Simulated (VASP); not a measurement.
OSZICAR of a VASP run on Pt:

### OSZICAR
```
       N       E                     dE             d eps       ncg     rms          rms(c)
DAV:   1     0.360515601321E+04    0.36052E+04   -0.27631E+05  3072   0.130E+03
DAV:   2    -0.308002542897E+03   -0.39132E+04   -0.37092E+04  3296   0.317E+02
DAV:   3    -0.499903008134E+03   -0.19190E+03   -0.17228E+03  3376   0.616E+01
DAV:   4    -0.505766834945E+03   -0.58638E+01   -0.57636E+01  3424   0.101E+01
DAV:   5    -0.505897968972E+03   -0.13113E+00   -0.13096E+00  3624   0.133E+00    0.945E+01
DAV:   6    -0.480292802576E+03    0.25605E+02   -0.62083E+01  3168   0.142E+01    0.483E+01
DAV:   7    -0.478030274550E+03    0.22625E+01   -0.10733E+01  3392   0.550E+00    0.149E+01
DAV:   8    -0.477723266629E+03    0.30701E+00   -0.13115E+00  3112   0.213E+00    0.429E+00
DAV:   9    -0.477711935028E+03    0.11332E-01   -0.17162E-02  3304   0.262E-01    0.622E-01
DAV:  10    -0.477711892105E+03    0.42923E-04   -0.33092E-04  3296   0.301E-02    0.152E-01
DAV:  11    -0.477711886740E+03    0.53653E-05   -0.60826E-05  3288   0.139E-02    0.994E-03
DAV:  12    -0.477711886460E+03    0.27978E-06   -0.53808E-07  2848   0.114E-03    0.306E-03
DAV:  13    -0.477711886439E+03    0.21042E-07   -0.75628E-08  1696   0.514E-04
   1 F= -.47771189E+03 E0= -.47766862E+03  d E =-.129805E+00
 Found     1 degrees of freedom:
       N       E                     dE             d eps       ncg     rms          rms(c)
DAV:   1    -0.477709772835E+03    0.21136E-02   -0.12428E+00  4656   0.146E+00    0.126E-01
DAV:   2    -0.477711068936E+03   -0.12961E-02   -0.13008E-02  4800   0.197E-01    0.137E-01
DAV:   3    -0.477711008459E+03    0.60477E-04   -0.38062E-04  5008   0.438E-02    0.751E-02
DAV:   4    -0.477710960723E+03    0.47736E-04   -0.17307E-04  4880   0.348E-02    0.981E-02
DAV:   5    -0.477710933568E+03    0.27155E-04   -0.15820E-04  4832   0.374E-02    0.794E-02
DAV:   6    -0.477710906730E+03    0.26839E-04   -0.13918E-04  4872   0.321E-02    0.450E-02
DAV:   7    -0.477710894185E+03    0.12545E-04   -0.33606E-05  4864   0.177E-02    0.116E-02
DAV:   8    -0.477710892414E+03    0.17712E-05   -0.39440E-06  4792   0.446E-03    0.891E-03
DAV:   9    -0.477710891512E+03    0.90116E-06   -0.12786E-06  4840   0.301E-03    0.555E-03
DAV:  10    -0.477710891039E+03    0.47342E-06   -0.13594E-06  4800   0.215E-03    0.433E-03
DAV:  11    -0.477710890882E+03    0.15711E-06   -0.34083E-07  4240   0.151E-03    0.201E-03
DAV:  12    -0.477710890862E+03    0.19980E-07   -0.10085E-07  2448   0.831E-04
   2 F= -.47771089E+03 E0= -.47766762E+03  d E =-.129805E+00
       N       E                     dE             d eps       ncg     rms          rms(c)
DAV:   1    -0.477707017254E+03    0.38736E-02   -0.44098E+00  4624   0.258E+00    0.249E-01
DAV:   2    -0.477711555406E+03   -0.45382E-02   -0.45548E-02  4824   0.372E-01    0.277E-01
DAV:   3    -0.477711315097E+03    0.24031E-03   -0.13435E-03  5000   0.842E-02    0.150E-01
DAV:   4    -0.477711127523E+03    0.18757E-03   -0.70327E-04  4864   0.670E-02    0.186E-01
DAV:   5    -0.477711030930E+03    0.96593E-04   -0.61299E-04  4856   0.755E-02    0.146E-01
DAV:   6    -0.477710955499E+03    0.75431E-04   -0.46578E-04  4888   0.609E-02    0.888E-02
DAV:   7    -0.477710903390E+03    0.52109E-04   -0.11964E-04  4872   0.338E-02    0.216E-02
DAV:   8    -0.477710896486E+03    0.69048E-05   -0.16582E-05  4784   0.878E-03    0.174E-02
DAV:   9    -0.477710892698E+03    0.37879E-05   -0.59317E-06  4840   0.615E-03    0.974E-03
DAV:  10    -0.477710891327E+03    0.13709E-05   -0.43108E-06  4864   0.381E-03    0.706E-03
DAV:  11    -0.477710890957E+03    0.36979E-06   -0.97356E-07  4896   0.256E-03    0.389E-03
DAV:  12    -0.477710890894E+03    0.62842E-07   -0.23048E-07  2952   0.149E-03
   3 F= -.47771089E+03 E0= -.47766762E+03  d E =-.129805E+00
```

**Question.** Which electronic solver shows in the log?

**Answer.** It is blocked Davidson (ALGO = Normal, or the opening steps of other solvers). The INCAR had ALGO = Normal.

**Question.** Can the final energy be trusted as converged?

**Answer.** Electronically, yes: the calculation finished and each self-consistent loop met its threshold. That doesn't test the cutoff or k-mesh. It ran with EDIFF = 1E-7, NELM = 100 (LDA (Ceperley-Alder, Perdew-Zunger), plane waves, VASP's LDA PAW potentials (set 64)).

The cell is a 64-atom supercell of fcc Pt, stretched beyond its equilibrium volume (pressure about −15 GPa). The run is a finite-difference phonon calculation: the first energy is for the undisplaced lattice, the last two are for one atom displaced.
